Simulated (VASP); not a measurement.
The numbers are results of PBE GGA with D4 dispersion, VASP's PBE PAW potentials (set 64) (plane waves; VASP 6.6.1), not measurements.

Input for VASP

**POSCAR**
```
Mg2Sn
1
   -0.0000000000     3.3666831028     3.3666831028
    3.3666831028     0.0000000000     3.3666831028
    3.3666831028     3.3666831028     0.0000000000
Mg Sn
2 1
Direct
  0.2500000000   0.2500000000   0.2500000000
  0.7500000000   0.7500000000   0.7500000000
  1.0000000000   0.0000000000   1.0000000000
```

INCAR:
```
SYSTEM = Mg2Sn
PREC = Accurate; ENCUT = 520; LREAL = .False.
LASPH = .True.; ICHARG = 11
EDIFF = 1E-7; NELM = 100; ALGO = Normal
LMAXMIX = 4
ISMEAR = 0; SIGMA = 0.05
GGA = PE; IVDW = 13
LWAVE = .False.; LCHARG = .False.; LORBIT = 11
```

### KPOINTS
```
k-points along high-symmetry lines
15
Line-mode
Reciprocal
  0.000000   0.000000   0.000000 ! GAMMA
  0.500000   0.000000   0.500000 ! X

  0.500000   0.000000   0.500000 ! X
  0.625000   0.250000   0.625000 ! U

  0.375000   0.375000   0.750000 ! K
  0.000000   0.000000   0.000000 ! GAMMA

  0.000000   0.000000   0.000000 ! GAMMA
  0.500000   0.500000   0.500000 ! L

  0.500000   0.500000   0.500000 ! L
  0.500000   0.250000   0.750000 ! W

  0.500000   0.250000   0.750000 ! W
  0.500000   0.000000   0.500000 ! X
```

POTCAR, in this order: Mg Sn_d (PBE.64 set). Program: vasp_std. Read from the step before: CHGCAR.

What VASP printed:

### OUTCAR
```
 ion  position               nearest neighbor table
   1  0.250  0.250  0.250-   3 2.92   3 2.92   3 2.92   3 2.92   2 3.37   2 3.37   2 3.37   2 3.37
                             2 3.37   2 3.37
   2  0.750  0.750  0.750-   3 2.92   3 2.92   3 2.92   3 2.92   1 3.37   1 3.37   1 3.37   1 3.37
                             1 3.37   1 3.37
   3  0.000  0.000  0.000-   1 2.92   2 2.92   2 2.92   2 2.92   2 2.92   1 2.92   1 2.92   1 2.92
  LATTYP: Found a face centered cubic cell.
 ALAT       =     6.7333662056
 Subroutine PRICEL returns:
 Original cell was already a primitive cell.
 Subroutine GETGRP returns: Found 48 space group operations
The static configuration has the point symmetry O_h .
The dynamic configuration has the point symmetry O_h .
 Subroutine INISYM returns: Found 48 space group operations
   k-points           NKPTS =     90   k-points in BZ     NKDIM =     90   number of bands    NBANDS=     13
   number of dos      NEDOS =    301   number of ions     NIONS =      3
   total plane-waves  NPLWV =  46656
   dimension x,y,z NGX =    36 NGY =   36 NGZ =   36
   dimension x,y,z NGXF=    72 NGYF=   72 NGZF=   72
   ions per type =               2   1
   PREC   = accura    normal or accurate (medium, high low for compatibility)
   ISTART =      0    job   : 0-new  1-cont  2-samecut
   ICHARG =     11    charge: 1-file 2-atom 10-const
   ISPIN  =      1    spin polarized calculation?
   LNONCOLLINEAR =      F non collinear calculations
   LSORBIT =      F    spin-orbit coupling
   INIWAV =      1    electr: 0-lowe 1-rand  2-diag
   ENCUT  =  520.0 eV  38.22 Ry    6.18 a.u.   8.85  8.85  8.85*2*pi/ulx,y,z
   NELM   =    100;   NELMIN=  2; NELMDL= -5     # of ELM steps
   EDIFF  = 0.1E-06   stopping-criterion for ELM
   LREAL  =      F    real-space projection
   NLSPLINE    = F    spline interpolate recip. space projectors
   LMAXMIX     =    4 max onsite mixed and CHGCAR
   VOSKOWN=      0    Vosko Wilk Nusair interpolation
   EDIFFG = 0.1E-05   stopping-criterion for IOM
   NSW    =      0    number of steps for IOM
   NBLOCK =      1;   KBLOCK =      1    inner block; outer block
   IBRION =     -1    ionic relax: 0-MD 1-quasi-New 2-CG
   NFREE  =      0    steps in history (QN), initial steepest desc. (CG)
   ISIF   =      2    stress and relaxation
   ISYM   =      2    0-nonsym 1-usesym 2-fastsym
   TEIN   =    0.0    initial temperature
   TEBEG  =    0.0;   TEEND  =   0.0 temperature during run
   SMASS  =  -3.00    Nose mass-parameter (am)
   PSTRESS=    0.0 pullay stress
   NELECT =      18.0000    total number of electrons
   EFERMI =   0.00;   METHOD = LEGACY
   ISMEAR =     0;   SIGMA  =   0.05  broadening in eV -4-tet -1-fermi 0-gaus
   IALGO  =     38    algorithm
   LDIAG  =      T    sub-space diagonalisation (order eigenvalues)
   IMIX   =      4    mixing-type and parameters
     AMIX     =   0.40;   BMIX     =  1.00
     AMIX_MAG =   1.60;   BMIX_MAG =  1.00
     AMIN     =   0.10
   GGA     = PE    functional components
   VOSKOWN =     0    Vosko Wilk Nusair interpolation
   LHFCALC =     F    Hartree Fock is set to
   LHFONE  =     F    Hartree Fock one center treatment
   AEXX    =    0.0000 exact exchange contribution
   IVDW    =    13    specifies the selected vdW correction
   LEPSILON=     F    determine dielectric tensor
   LRPA    =     F    only Hartree local field effects (RPA)
  energy-cutoff  :      520.00
  volume of cell :       76.32
      direct lattice vectors                 reciprocal lattice vectors
     0.000000000  3.366683103  3.366683103    -0.148514126  0.148514126  0.148514126
     3.366683103  0.000000000  3.366683103     0.148514126 -0.148514126  0.148514126
     3.366683103  3.366683103  0.000000000     0.148514126  0.148514126 -0.148514126
 k-point     1 :   0.0000 0.0000 0.0000  plane waves:    2085
 k-point     2 :   0.0357 0.0000 0.0357  plane waves:    2085
 k-point     3 :   0.0714 0.0000 0.0714  plane waves:    2065
 k-point     4 :   0.1071 0.0000 0.1071  plane waves:    2045
 k-point     5 :   0.1429 0.0000 0.1429  plane waves:    2029
 k-point     6 :   0.1786 0.0000 0.1786  plane waves:    2045
 k-point     7 :   0.2143 0.0000 0.2143  plane waves:    2037
...
```

File OSZICAR:
```
       N       E                     dE             d eps       ncg     rms          rms(c)
DAV:   1     0.894337019481E+02    0.89434E+02   -0.85406E+03  2360   0.143E+03
DAV:   2     0.446636178137E+00   -0.88987E+02   -0.86733E+02  2375   0.312E+02
DAV:   3    -0.597728060433E+01   -0.64239E+01   -0.62310E+01  3046   0.817E+01
DAV:   4    -0.613829578493E+01   -0.16102E+00   -0.16017E+00  2821   0.138E+01
DAV:   5    -0.614467026298E+01   -0.63745E-02   -0.63731E-02  3324   0.248E+00
DAV:   6    -0.614485973249E+01   -0.18947E-03   -0.18947E-03  3083   0.346E-01
DAV:   7    -0.614486227802E+01   -0.25455E-05   -0.25452E-05  3335   0.415E-02
DAV:   8    -0.614486231401E+01   -0.35993E-07   -0.36423E-07  2876   0.496E-03
   1 F= -.68250345E+01 E0= -.68221501E+01  d E =-.576881E-02
```

OUTCAR:
```
 val. band max:        4.3499632122   @ k =   0.5000   0.0357   0.5357

 cond. band min:       4.3552414990   @ k =   0.0357   0.0357   0.0357



 k-point     1 :       0.0000    0.0000    0.0000
  band No.  band energies     occupation
      1     -16.5943      2.00000
      2     -16.5943      2.00000
      3     -16.5943      2.00000
      4     -16.5542      2.00000
      5     -16.5542      2.00000
      6      -4.7933      2.00000
      7       4.3740      0.50862
      8       4.3740      0.50861
      9       4.3740      0.50861
     10       5.8604      0.00000
     11       6.5311      0.00000
     12       6.5311      0.00000
     13       6.5311      0.00000

 k-point     2 :       0.0357    0.0000    0.0357
  band No.  band energies     occupation
      1     -16.5943      2.00000
      2     -16.5942      2.00000
      3     -16.5942      2.00000
      4     -16.5542      2.00000
      5     -16.5541      2.00000
      6      -4.7792      2.00000
      7       4.2201      1.99978
      8       4.3075      1.77735
      9       4.3075      1.77734
     10       6.0229      0.00000
     11       6.4502      0.00000
     12       6.6193      0.00000
     13       6.6193      0.00000

 k-point     3 :       0.0714    0.0000    0.0714
  band No.  band energies     occupation
      1     -16.5944      2.00000
      2     -16.5939      2.00000
      3     -16.5939      2.00000
      4     -16.5543      2.00000
      5     -16.5540      2.00000
      6      -4.7370      2.00000
      7       3.8747      2.00000
      8       4.1354      2.00000
      9       4.1354      2.00000
     10       6.2485      0.00000
     11       6.3859      0.00000
     12       6.8561      0.00000
     13       6.8561      0.00000

 k-point     4 :       0.1071    0.0000    0.1071
  band No.  band energies     occupation
      1     -16.5946      2.00000
      2     -16.5935      2.00000
      3     -16.5935      2.00000
      4     -16.5544      2.00000
...
```

The density is held fixed in this step, so its total energy and stress have no physical meaning. Unless said otherwise, spin-orbit coupling is left out, though it shifts the bands of the heavy elements here.

The compound is Mg2Sn in the antifluorite structure. It was relaxed first.
